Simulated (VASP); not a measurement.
The cell holds one MgSe (rock salt) (100) slab, with vacuum along c, ions free to move until forces fall under 0.03 eV/Å, no reconstruction beyond this cell, dipole correction on. Ionisation potential and electron affinity count from the cell's own band edges, surface states included.

Consider the following.

```
CELL_PARAMETERS angstrom
      3.89196     0.00000     0.00000
      0.00000     3.89196     0.00000
      0.00000     0.00000    31.63324
ATOMIC_POSITIONS crystal
  Mg 0.00000 0.50000 0.28790
  Mg 0.50000 0.00000 0.36618
  Mg 0.00000 0.50000 0.45785
  Mg 0.50000 0.00000 0.54215
  Mg 0.00000 0.50000 0.63382
  Mg 0.50000 0.00000 0.71210
  Se 0.00000 0.50000 0.37081
  Se 0.50000 0.00000 0.27912
  Se 0.00000 0.50000 0.54434
  Se 0.50000 0.00000 0.45566
  Se 0.00000 0.50000 0.72088
  Se 0.50000 0.00000 0.62919
```

Method: PBE GGA, VASP's PBE PAW potentials (set 64) (plane waves; VASP 6.6.1). Settings: 400 eV cut-off, 5×5×1 Γ-centred mesh, Gaussian smearing of 0.050 eV, potentials Mg Se.

```json
{
  "surface_energy": "0.33 J/m^2",
  "ionisation_potential": "5.29 eV",
  "electron_affinity": "3.26 eV",
  "band gap (on the k-mesh)": "2.03 eV"
}
```

The cell is a thin slab with vacuum, built from MgSe (rock salt): (100) face.
